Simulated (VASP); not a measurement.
A convergence study with VASP on SrTiO3 (cubic perovskite): a few settings are varied, all else stays as given below, so the limit is that of these other settings. The cell's lengths are 1 % over those of the tabulated start and one atom is moved, so it is off equilibrium.

```
SrTiO3
1.0
    3.94405     0.00000     0.00000
    0.00000     3.94405     0.00000
    0.00000     0.00000     3.94405
Sr Ti O
1 1 3
Direct
  0.00000   0.00000   0.00000
  0.50000   0.50000   0.50000
  0.50000   0.00000   0.50000
  0.00000   0.50000   0.50000
  0.51537   0.50000   0.00000
```

Level of theory: LDA (Ceperley-Alder, Perdew-Zunger), VASP's LDA PAW potentials (set 64) (plane waves; VASP). The last row used: ADDGRID = .TRUE., 600 eV cut-off, 6×6×6 Γ-centred mesh, Gaussian smearing of 0.050 eV, potentials Sr_sv Ti_sv O.

Gaps are read on the run's mesh, which can miss a band edge.

```csv
setting,E (eV/atom),pressure (GPa),largest force (eV/Å),gap on the mesh (eV),plane waves
"ADDGRID = unset, ENCUT = 300, PREC = Low",-8.8939,-47.99,0.281,1.708,739
"ADDGRID = unset, ENCUT = 300, PREC = Normal",-8.8925,-47.99,0.278,1.708,739
"ADDGRID = .TRUE., ENCUT = 300, PREC = Normal",-8.8925,-48.01,0.279,1.708,739
"ADDGRID = unset, ENCUT = 300, PREC = Accurate",-8.8907,-48.03,0.278,1.708,739
"ADDGRID = .TRUE., ENCUT = 300, PREC = Accurate",-8.8908,-48.03,0.278,1.708,739
"ADDGRID = unset, ENCUT = 400, PREC = Low",-8.8196,-15.92,0.319,1.698,1141
"ADDGRID = unset, ENCUT = 400, PREC = Normal",…,…,…,1.698,1141
"ADDGRID = .TRUE., ENCUT = 400, PREC = Normal",-8.8181,-15.96,0.316,1.698,1141
"ADDGRID = unset, ENCUT = 400, PREC = Accurate",-8.8173,-16.02,0.316,1.698,1141
"ADDGRID = .TRUE., ENCUT = 400, PREC = Accurate",-8.8173,-16.02,0.316,1.698,1141
"ADDGRID = unset, ENCUT = 500, PREC = Low",…,…,0.314,1.694,1596
"ADDGRID = unset, ENCUT = 500, PREC = Normal",-8.8071,-11.20,0.311,1.694,1596
"ADDGRID = .TRUE., ENCUT = 500, PREC = Normal",-8.8072,-11.20,0.311,1.694,1596
"ADDGRID = unset, ENCUT = 500, PREC = Accurate",-8.8072,-11.21,0.311,1.694,1596
"ADDGRID = .TRUE., ENCUT = 500, PREC = Accurate",-8.8072,-11.20,0.311,1.694,1596
"ADDGRID = unset, ENCUT = 600, PREC = Low",-8.8099,-11.28,0.314,1.694,2103
"ADDGRID = unset, ENCUT = 600, PREC = Normal",-8.8084,-11.31,0.311,1.694,2103
"ADDGRID = .TRUE., ENCUT = 600, PREC = Normal",-8.8084,-11.32,0.311,1.694,2103
"ADDGRID = unset, ENCUT = 600, PREC = Accurate",-8.8084,-11.31,0.311,1.694,2103
"ADDGRID = .TRUE., ENCUT = 600, PREC = Accurate",-8.8084,-11.31,0.311,1.694,2103
```

Problem. Fill in the missing entries.

Solution. 
- ADDGRID = unset, ENCUT = 400, PREC = Normal, E (eV/atom): -8.8182
- ADDGRID = unset, ENCUT = 400, PREC = Normal, pressure (GPa): -15.95
- ADDGRID = unset, ENCUT = 400, PREC = Normal, largest force (eV/Å): 0.315
- ADDGRID = unset, ENCUT = 500, PREC = Low, E (eV/atom): -8.8087
- ADDGRID = unset, ENCUT = 500, PREC = Low, pressure (GPa): -11.17

Left out are rungs that failed or repeat a setting and relaxations that didn't move; long series are thinned to 24 rows.

The compound is SrTiO3 in the cubic perovskite structure, the ideal cubic form; the compound is cubic at room temperature and distorts at low temperature. The cell was not relaxed at this level, it is distorted from the ideal structure.
